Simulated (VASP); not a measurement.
VASP runs on Ni (space group Fm-3m) share one base input (PBE GGA, plane waves, VASP's PBE PAW potentials (set 64)) and change the settings named in each case.

File POSCAR:
```
Ni
1
    0.0000000000     1.7549510000     1.7549510000
    1.7549510000     0.0000000000     1.7549510000
    1.7549510000     1.7549510000     0.0000000000
Ni
1
Direct
  0.0000000000   0.0000000000   0.0000000000
```

### KPOINTS
```
Automatic mesh
0
Gamma
11 11 11
0 0 0
```

INCAR:
```
! general
SYSTEM   =  Ni
PREC     =  Accurate
ENCUT    =  300   ! plane-wave cut-off (eV)
LREAL    =  F   ! projection in real space or not
LASPH    =  T

! electronic loop
EDIFF    =  1E-6   ! SCF stop (eV)
NELM     =  100   ! most electronic steps
ALGO     =  Normal   ! blocked Davidson
LMAXMIX  =  4   ! l cut-off of mixed one-centre charges

! smearing
ISMEAR   =  0   ! Gaussian
SIGMA    =  0.05

! functional
GGA      =  PE   ! PBE

! spin
ISPIN    =  2

! ions
ISIF     =  2   ! forces and stress, cell fixed

! output
LWAVE    =  F
LCHARG   =  F
LORBIT   =  11   ! lm-projected
```

POTCAR, in this order: Ni (PBE.64 set). Program: vasp_std. The INCAR's line for the spin-polarised start is left out here.

| change | E (eV/atom) | P (GPa) |
|---|---|---|
| base run | -5.4816 | 0.80 |
| EDIFF = 1E-01 | … | … |
| EDIFF = 1E-02 | -5.4825 | 1.59 |
| EDIFF = 1E-03 | … | … |
| EDIFF = 1E-04 | -5.4816 | 0.20 |
| EDIFF = 1E-05 | -5.4816 | 0.22 |
| EDIFF = 1E-06 | -5.4816 | 0.80 |
| EDIFF = 1E-08 | -5.4816 | 0.56 |
| EDIFF = 1E-10 | -5.4816 | 0.56 |
| EDIFF = 1E-12 (not converged) | -5.4816 | 0.56 |

Task: What belongs in the gaps?

Result: 
- EDIFF = 1E-03, E (eV/atom): -5.4816
- EDIFF = 1E-03, P (GPa): 0.50
- EDIFF = 1E-01, E (eV/atom): -5.4852
- EDIFF = 1E-01, P (GPa): 2.98

Energies of different potentials or functionals have different zeros. At this cut-off the stress carries a Pulay error, which pulls relaxed volumes low. The run has a spin-polarised start.

The structure comes from a computed database's Ni entry; how it stands against other phases isn't given here. The cell was not relaxed at this level.
